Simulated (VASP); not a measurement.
Level of theory: PBE GGA, VASP's PBE PAW potentials (set 64) (plane waves; VASP 6.6.1).

VASP ran on this input.

POSCAR:
```
HgSe
1
    0.0000000000     3.0393759119     3.0393759119
    3.0393759119     0.0000000000     3.0393759119
    3.0393759119     3.0393759119     0.0000000000
Hg Se
1 1
Direct
  0.0000000000   0.0000000000   0.0000000000
  0.2500000000   0.2500000000   0.2500000000
```

File KPOINTS:
```
Automatic mesh
0
Gamma
10 10 10
0 0 0
```

### INCAR
```
ALGO = Normal   # blocked Davidson
EDIFFG = -0.02   # ionic stop
ISMEAR = 1
EDIFF = 1E-6   # SCF stop (eV)
IBRION = 2   # conjugate gradients
LWAVE = F
NELM = 100   # most electronic steps
PSTRESS = 100   # kbar
LCHARG = F
ISIF = 3   # ions, shape and volume
LASPH = T
SIGMA = 0.1   # width (eV)
SYSTEM = HgSe
NSW = 40
PREC = Accurate
GGA = PE   # PBE
LREAL = F
LMAXMIX = 6
ENCUT = 500   # plane-wave cut-off (eV)
```

POTCAR, in this order: Hg Se (PBE.64 set). Program: vasp_std.

Output of the run:

### OSZICAR
```
       N       E                     dE             d eps       ncg     rms          rms(c)
DAV:   1     0.107628464219E+03    0.10763E+03   -0.84764E+03  1238   0.119E+03
DAV:   2     0.779280258550E-01   -0.10755E+03   -0.10228E+03  1362   0.274E+02
DAV:   3    -0.429520058728E+01   -0.43731E+01   -0.43570E+01  1462   0.574E+01
DAV:   4    -0.431854035246E+01   -0.23340E-01   -0.23337E-01  1287   0.425E+00
DAV:   5    -0.431867565228E+01   -0.13530E-03   -0.13530E-03  1457   0.305E-01    0.847E+00
DAV:   6    -0.402220908913E+01    0.29647E+00   -0.61846E-01  1769   0.122E+01    0.644E+00
DAV:   7    -0.401135252500E+01    0.10857E-01   -0.14074E-01  1322   0.315E+00    0.275E+00
DAV:   8    -0.401046102708E+01    0.89150E-03   -0.18395E-02  1277   0.199E+00    0.237E-01
DAV:   9    -0.401027496218E+01    0.18606E-03   -0.22937E-03  1402   0.775E-01    0.983E-02
DAV:  10    -0.401027658588E+01   -0.16237E-05   -0.20064E-04  1292   0.214E-01    0.324E-02
DAV:  11    -0.401029242384E+01   -0.15838E-04   -0.52564E-05  1242   0.843E-02    0.161E-02
DAV:  12    -0.401029024398E+01    0.21799E-05   -0.13755E-05  1437   0.600E-02    0.540E-03
DAV:  13    -0.401029051985E+01   -0.27587E-06   -0.14985E-06  1011   0.831E-03
   1 F= -.50541446E+00 E0= -.50548499E+00  d E =-.505414E+00
       N       E                     dE             d eps       ncg     rms          rms(c)
DAV:   1    -0.641708042328E+01   -0.24068E+01   -0.53953E+01  1327   0.943E+01    0.107E+01
DAV:   2    -0.379155130301E+01    0.26255E+01   -0.72422E+00  1322   0.426E+01    0.308E+00
DAV:   3    -0.359762807538E+01    0.19392E+00   -0.67969E-01  1267   0.781E+00    0.283E+00
DAV:   4    -0.358039794092E+01    0.17230E-01   -0.38786E-02  1297   0.188E+00    0.118E+00
DAV:   5    -0.357855986922E+01    0.18381E-02   -0.42094E-03  1477   0.863E-01    0.615E-01
DAV:   6    -0.357881569422E+01   -0.25582E-03   -0.19037E-03  1362   0.462E-01    0.673E-02
DAV:   7    -0.357884209299E+01   -0.26399E-04   -0.14684E-04  1497   0.160E-01    0.381E-02
DAV:   8    -0.357885258799E+01   -0.10495E-04   -0.19094E-05  1317   0.295E-02    0.689E-03
DAV:   9    -0.357885263690E+01   -0.48906E-07   -0.23431E-06  1153   0.215E-02
   2 F= -.50010806E+00 E0= -.50016952E+00  d E =0.530640E-02
       N       E                     dE             d eps       ncg     rms          rms(c)
DAV:   1    -0.449382765272E+01   -0.91498E+00   -0.13542E+01  1262   0.500E+01    0.719E+00
DAV:   2    -0.393154905240E+01    0.56228E+00   -0.12672E+00  1262   0.181E+01    0.295E+00
DAV:   3    -0.386293382975E+01    0.68615E-01   -0.15654E-01  1302   0.467E+00    0.280E+00
DAV:   4    -0.385139697873E+01    0.11537E-01   -0.18735E-02  1272   0.108E+00    0.512E-01
DAV:   5    -0.385046761016E+01    0.92937E-03   -0.24033E-03  1422   0.764E-01    0.126E-01
DAV:   6    -0.385050194423E+01   -0.34334E-04   -0.49652E-04  1282   0.208E-01    0.382E-02
DAV:   7    -0.385052006706E+01   -0.18123E-04   -0.41676E-05  1447   0.681E-02    0.316E-02
DAV:   8    -0.385052291689E+01   -0.28498E-05   -0.30154E-06  1282   0.171E-02    0.317E-03
DAV:   9    -0.385052324125E+01   -0.32436E-06   -0.74826E-07  1054   0.116E-02
   3 F= -.56397562E+00 E0= -.56404876E+00  d E =-.585612E-01
```

File OUTCAR:
```
------------------------ aborting loop because EDIFF is reached ----------------------------------------
  FORCE on cell =-STRESS in cart. coord.  units (eV):
  Direction    XX          YY          ZZ          XY          YZ          ZX
  --------------------------------------------------------------------------------------
  Total        3.2688889      3.2688889      3.2688889     -0.0000000     -0.0000000     -0.0000000
  in kB       99.4626968     99.4626968     99.4626968     -0.0000000     -0.0000000     -0.0000000
  external PRESSURE =      -0.5373032 kB  Pullay stress =     100.0000000 kB
  volume of cell :       52.66
      direct lattice vectors                 reciprocal lattice vectors
     0.000000000  2.974907767  2.974907767    -0.168072438  0.168072438  0.168072438
     2.974907767  0.000000000  2.974907767     0.168072438 -0.168072438  0.168072438
     2.974907767  2.974907767  0.000000000     0.168072438  0.168072438 -0.168072438
  FREE ENERGIE OF THE ION-ELECTRON SYSTEM (eV)
  ---------------------------------------------------
  free  energy   TOTEN  =        -3.8505232412 eV

  energy  without entropy=       -3.8507426592  energy(sigma->0) =       -3.85059638
  enthalpy is  TOTEN    =        -0.5639756175 eV   P V=        3.2865476237

 reached required accuracy - stopping structural energy minimisation
```
(Selected blocks of OUTCAR.)

File CONTCAR:
```
HgSe
   1.00000000000000
     0.0000000000000000    2.9749077666916950    2.9749077666916950
     2.9749077666916950    0.0000000000000000    2.9749077666916950
     2.9749077666916950    2.9749077666916950    0.0000000000000000
  Hg              Se
     1     1
Direct
     0.0000000000000000    0.0000000000000000    0.0000000000000000
     0.2500000000000000    0.2500000000000000    0.2500000000000000
```

File OUTCAR:
```
 val. band max:        2.2999336603   @ k =   0.1000   0.0000   0.0000

 cond. band min:       2.4204082561   @ k =   0.0000   0.0000   0.0000


 Fermi energy:         2.4085243367

 k-point     1 :       0.0000    0.0000    0.0000
  band No.  band energies     occupation
      1     -11.5541      2.00000
      2      -5.1858      2.00000
      3      -5.1858      2.00000
      4      -5.1858      2.00000
      5      -4.3219      2.00000
      6      -4.3219      2.00000
      7       1.5661      2.00000
      8       2.4204      0.80043
      9       2.4204      0.80043
     10       2.4204      0.80042
     11       7.8124      0.00000
     12       7.8124      0.00000
     13       7.8124      0.00000

 k-point     2 :       0.1000    0.0000    0.0000
  band No.  band energies     occupation
      1     -11.5041      2.00000
      2      -5.1712      2.00000
      3      -5.1629      2.00000
      4      -5.1629      2.00000
      5      -4.3242      2.00000
      6      -4.3242      2.00000
      7       0.8282      2.00000
      8       2.2999      2.06380
      9       2.2999      2.06380
     10       2.9344     -0.00000
     11       7.5632      0.00000
     12       7.9725      0.00000
     13       7.9725      0.00000

 k-point     3 :       0.2000    0.0000    0.0000
  band No.  band energies     occupation
      1     -11.3702      2.00000
      2      -5.1057      2.00000
      3      -5.1057      2.00000
      4      -5.0982      2.00000
      5      -4.3242      2.00000
      6      -4.3242      2.00000
      7      -0.3612      2.00000
      8       2.0045      2.00000
      9       2.0045      2.00000
     10       3.4143     -0.00000
     11       7.5531      0.00000
     12       8.3184      0.00000
     13       8.3184      0.00000

 k-point     4 :       0.3000    0.0000    0.0000
  band No.  band energies     occupation
      1     -11.1985      2.00000
      2      -5.0435      2.00000
      3      -5.0435      2.00000
...
```

Energy and stress use the plane-wave basis of the starting cell. Unless said otherwise, spin-orbit coupling is left out, though it shifts the bands of the heavy elements here.

The compound is HgSe in the zinc blende structure. This run relaxes it under an external pressure of 10 GPa. Symmetry was kept, so distortions that lower it aren't found.
